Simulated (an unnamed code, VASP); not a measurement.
# Cross-check of Ga14Ge17O55 (amorphous 29Ga2O3-71GeO2 (mol %)) between VASP and the unnamed code, part 2 of 2

Aim: how closely do two programs agree when they are given the same cell, functional and k mesh? The cell is taken from a series of runs on this material, whose earlier steps may have relaxed, scaled, displaced or heated it; both programs get it as it stands.

VASP 6.6.1 and the unnamed code.

So far: The structure; the unnamed code: single point, r2SCAN.

**3. VASP: single point, r2SCAN**

Level of this step: r2SCAN, spin-polarised from a ferromagnetic start; plane waves and PAW (Ga_d, Ge_d, O) (VASP).

The same cell, functional, mesh and smearing now go to VASP, with its own data sets.

Lines of VASP's logs that name or quote its potential files are left out.

INCAR reads:

```
SYSTEM = Ga14Ge17O55
PREC = Accurate
ENCUT = 660
EDIFF = 1E-06
NELM = 200
ISMEAR = -1
SIGMA = 0.01
LREAL = Auto
ALGO = Normal
METAGGA = R2SCAN
LASPH = .TRUE.
NELECT = 751
NBANDS = 435
ISPIN = 2
MAGMOM = 0 0 0 0 0 0 0 0 0 0 0 0 0 0 0.01 0 0 0.01 0 0 0 0 0 0 0.01 0.01 0.01 0.01 0 0 0 0 0 0.01 0 0.01 0.01 0.01 0 0 0 0 0.01 0.01 0.01 0.01 0.01 0 0 0 0 0 0 0 0 0 0 0 0 0 0 0 0 0 0 0 0.01 0 0 0.01 0.01 0.01 0 0 0 0 0.01 0 0.01 0.01 0 0.01 0.01 0.01 0 0
LORBIT = 11
LWAVE = .FALSE.
LCHARG = .FALSE.
ISIF = 2
GGA_COMPAT = .FALSE.
LMIXTAU = .TRUE.
```

POSCAR reads:

```
Ga14Ge17O55
1.0
   10.3590800000      0.0000000000      0.0000000000
    0.0000000000     10.3590800000      0.0000000000
    0.0000000000      0.0000000000     10.3590800000
Ga Ge O
14 17 55
Direct
    0.2297000000      0.4581600000      0.7955100000
    0.5624300000      0.9895000000      0.8995100000
    0.2818800000      0.5693300000      0.4595300000
    0.1802900000      0.4831300000      0.1341600000
    0.8815500000      0.3962000000      0.2111100000
    0.6344800000      0.7600100000      0.1002800000
    0.9855000000      0.5569000000      0.4384500000
    0.4194400000      0.7159400000      0.9043000000
    0.9665200000      0.3440600000      0.6170400000
    0.6363500000      0.4857200000      0.8851400000
    0.5865000000      0.6500900000      0.4190500000
    0.4378500000      0.5528200000      0.1541700000
    0.7798000000      0.6216200000      0.6695400000
    0.4560900000      0.2221100000      0.7508400000
    0.7867500000      0.8657900000      0.4462600000
    0.1453500000      0.0468000000      0.9730400000
    0.6439500000      0.2288100000      0.1119200000
    0.4005900000      0.1692300000      0.4505700000
    0.3638400000      0.2519000000      0.0110400000
    0.9196500000      0.6661600000      0.1179400000
    0.8636300000      0.1568400000      0.9702000000
    0.2095000000      0.7885000000      0.1414700000
    0.1174200000      0.2607900000      0.3449200000
    0.5590400000      0.9951400000      0.2657800000
    0.8459000000      0.8480500000      0.8627100000
    0.0891400000      0.9456900000      0.3902000000
    0.6840600000      0.3383300000      0.4814100000
    0.7598000000      0.0945000000      0.6728900000
    0.1738900000      0.0858300000      0.6516100000
    0.9602300000      0.4511600000      0.8933100000
    0.4728900000      0.5283200000      0.6541500000
    0.9086200000      0.5625100000      0.2808100000
    0.7934400000      0.7604800000      0.1727600000
    0.1651800000      0.9570600000      0.5408000000
    0.0553100000      0.4479100000      0.7373100000
    0.4219000000      0.0278300000      0.3634100000
    0.7978700000      0.0072600000      0.5357900000
    0.9464100000      0.7533300000      0.9620700000
    0.5286300000      0.9059600000      0.1246600000
    0.9264100000      0.2812800000      0.8727800000
    0.6932600000      0.1186900000      0.9793800000
    0.5408300000      0.3831900000      0.7497700000
    0.9823800000      0.0476200000      0.0217200000
    0.5502300000      0.2307900000      0.4950700000
    0.8556200000      0.0308700000      0.8074700000
    0.2839000000      0.2649500000      0.3745100000
    0.4424900000      0.8729300000      0.8472800000
    0.1267700000      0.6429900000      0.4820500000
    0.3075200000      0.3046000000      0.8421400000
    0.5554400000      0.6252200000      0.9951600000
    0.3372500000      0.6948600000      0.0768700000
    0.1750600000      0.0327500000      0.8082600000
    0.1950600000      0.8927400000      0.0142700000
    0.0396700000      0.3712600000      0.4494800000
    0.8698000000      0.5011500000      0.5657600000
    0.6931900000      0.8576800000      0.9357400000
    0.5651100000      0.6358300000      0.2452700000
    0.6064800000      0.6134400000      0.7336800000
    0.1229400000      0.4826600000      0.9567200000
    0.2963400000      0.5360300000      0.2804300000
    0.3431200000      0.4214700000      0.0693300000
    0.2200100000      0.1703700000      0.0585200000
    0.0933000000      0.6615000000      0.1508500000
    0.3225000000      0.4505600000      0.5990800000
    0.8929400000      0.5040100000      0.0542500000
    0.8289000000      0.2525200000      0.1156400000
    0.0568500000      0.1039900000      0.3313000000
    0.4726500000      0.2117800000      0.1420000000
    0.8517500000      0.7796000000      0.7109100000
    0.7562000000      0.3497300000      0.3339400000
    0.5979800000      0.4831500000      0.5100200000
    0.6007100000      0.0855300000      0.7284600000
    0.6392400000      0.8767100000      0.3616100000
    0.6216600000      0.3814800000      0.0303000000
    0.0468900000      0.1848400000      0.6193700000
    0.8103800000      0.5152400000      0.8248500000
    0.0718700000      0.3522200000      0.2051000000
    0.6699000000      0.1184500000      0.2482600000
    0.4353100000      0.6561200000      0.5185600000
    0.3399200000      0.1462300000      0.6159900000
    0.7381900000      0.7095000000      0.4989800000
    0.9447800000      0.8547500000      0.3820300000
    0.2032900000      0.8682100000      0.2895100000
    0.7883600000      0.2604400000      0.6090000000
    0.4483800000      0.1345100000      0.9079400000
    0.3572300000      0.5889300000      0.7949100000
```

KPOINTS reads:

```
Automatic mesh
0
Gamma
1 1 1
0 0 0
```

PAW data sets: Ga_d, Ge_d and O (PBE family, release 64).

Launch:

```
export OMP_NUM_THREADS=4
mpirun -np 1 vasp_gam
```

Numbers of over 12 decimals in the logs are rounded to 6 here.

The program printed:

```text
[banner, memory and clock lines left out]
running    1 mpi-ranks, on    1 nodes
[...]
Offloading initialized ...    1 GPUs detected
[...]
|                                                                             |
|               ----> ADVICE to this user running VASP <----                  |
|                                                                             |
|     You enforced a specific xc type in the INCAR file but a different       |
|     [... a line on the potential file left out ...]
|     I HOPE YOU KNOW WHAT YOU ARE DOING!                                     |
|                                                                             |

 LDA part: xc-table for (None), standard interpolation
 POSCAR, INCAR and KPOINTS ok, starting setup
[...]
entering main loop
       N       E                     dE             d eps       ncg     rms          rms(c)
DAV:   1     0.274531514681E+05    0.27453E+05   -0.28893E+05  1988   0.515E+03
DAV:   2     0.646489685164E+04   -0.20988E+05   -0.19535E+05  1740   0.148E+03
DAV:   3     0.186932132852E+03   -0.62780E+04   -0.59361E+04  2092   0.482E+02
DAV:   4    -0.989683307755E+03   -0.11766E+04   -0.11373E+04  2072   0.214E+02
DAV:   5    -0.111794785663E+04   -0.12826E+03   -0.12661E+03  2592   0.745E+01BRMIX: very serious problems
 the old and the new charge density differ
 old charge density:   750.00000 new  751.00000
    0.520E+01
DAV:   6    -0.863660424516E+03    0.25429E+03   -0.21635E+02  2840   0.103E+02    0.174E+01
DAV:   7    -0.870112907511E+03   -0.64525E+01   -0.76832E+01  2016   0.172E+01    0.121E+01
DAV:   8    -0.871906100400E+03   -0.17932E+01   -0.15171E+01  2584   0.231E+01    0.567E+00
DAV:   9    -0.871127713451E+03    0.77839E+00   -0.40244E+00  2424   0.104E+01    0.150E+00
[...]
DAV:  19    -0.871177610945E+03    0.12235E-05   -0.29966E-05  2432   0.217E-02    0.549E-03
DAV:  20    -0.871177607048E+03    0.38970E-05   -0.50270E-06  1520   0.122E-02    0.341E-03
DAV:  21    -0.871177606051E+03    0.99674E-06   -0.50195E-06  1456   0.102E-02
   1 F= -.87117761E+03 E0= -.87117656E+03  d E =-.208466E-02  mag=    -0.9567
```

From OUTCAR (step 3):

```text
  FREE ENERGIE OF THE ION-ELECTRON SYSTEM (eV)
  ---------------------------------------------------
  free  energy   TOTEN  =      -871.1776060508 eV

  energy  without entropy=     -871.1755213907  energy(sigma->0) =     -871.17656372

 magnetization (x)
# of ion       s       p       d       tot
------------------------------------------
    1       -0.009  -0.001  -0.000  -0.010
    2       -0.007  -0.001  -0.000  -0.008
    3       -0.007  -0.000  -0.000  -0.008
    4       -0.013  -0.001   0.000  -0.014
    5       -0.011  -0.001  -0.001  -0.012
    6       -0.009  -0.001   0.000  -0.010
    7       -0.006  -0.001  -0.001  -0.007
    8       -0.005  -0.001  -0.000  -0.006
    9       -0.012  -0.001   0.000  -0.014
   10       -0.012  -0.001  -0.000  -0.013
   11       -0.011  -0.001  -0.000  -0.012
   12       -0.010  -0.001  -0.000  -0.012
   13       -0.010  -0.001   0.000  -0.010
[...]
--------------------------------------------------
tot         -0.535  -0.097  -0.005  -0.637
```

The run ends at a pressure of -0.96 GPa, with forces up to 0.18 eV/Å.

**4. Comparison**

Known differences besides the potentials themselves: VASP starts from the moments at which the unnamed code ended; VASP keeps PBE cores, the unnamed code makes them for the functional; the cutoff is 500 eV in the unnamed code and 660 eV in VASP (PREC = Accurate, projectors in real space). Total energies have different zeros and are not compared.

The two programs side by side:

| quantity | unnamed code | VASP | difference |
| --- | --- | --- | --- |
| total moment (μB) | -0.95 | -0.96 | 0.00 |

Forces on 7 of the 86 atoms, those with the largest forces and the largest differences (eV/Å; atoms numbered as in POSCAR):

| atom | unnamed code x, y, z | VASP x, y, z |
| --- | --- | --- |
| Ge21 | 0.018, -0.020, -0.047 | 0.004, -0.074, -0.094 |
| O32 | 0.000, 0.022, -0.007 | -0.046, 0.134, -0.109 |
| O33 | 0.000, 0.013, 0.000 | 0.040, 0.096, 0.101 |
| O47 | 0.008, 0.016, 0.001 | -0.069, 0.104, -0.122 |
| O48 | -0.011, -0.009, -0.004 | -0.006, 0.165, 0.067 |
| O68 | 0.017, -0.008, 0.023 | -0.002, -0.041, 0.110 |
| O69 | 0.006, 0.014, 0.018 | 0.063, 0.069, -0.082 |

The forces differ by 46 meV/Å r.m.s., where the r.m.s. force is 0.013 eV/Å in the unnamed code and 0.047 eV/Å in VASP: the atoms lie near their places of rest in the unnamed code, so a percentage would say little (all taken over all components). Without spin-orbit coupling the overall direction of the spins is arbitrary; the signs of the unnamed code's moments are turned here to match VASP's. The cell carries a charge of -1 e against a uniform background, so its pressure also hangs on how the neutralising background is counted, and in a defect's cell a gap may be the spacing between its levels.

**5. Results**

| Quantity | Value |
| --- | --- |
| r.m.s. force difference (single point, r2SCAN) | 46 meV/Å |

What this shows: The r.m.s. force difference is 46 meV/Å (single point, r2SCAN), beyond the 12 meV/Å picked in this series as the mark of a large difference. What causes the difference of the single point, r2SCAN pair stays open here. Such differences can come from data sets, numerical settings and the points named under the comparisons, not from the functional's error against experiment.

[Lines on the potential files, build, host, timing and source positions are cut from VASP's logs without a mark.]

[Logs are printed without paths, hosts, clocks, repeated set-up lines and the standing remarks that a program may print on its own settings, such as how far it seeks lower states.]

[Hosts, paths, dates, database ids (printed as entryN), source tags and the programs' standing remarks are cut or masked in the printed files.]

[VASP runs that did not converge can be left out without a line of their own.]
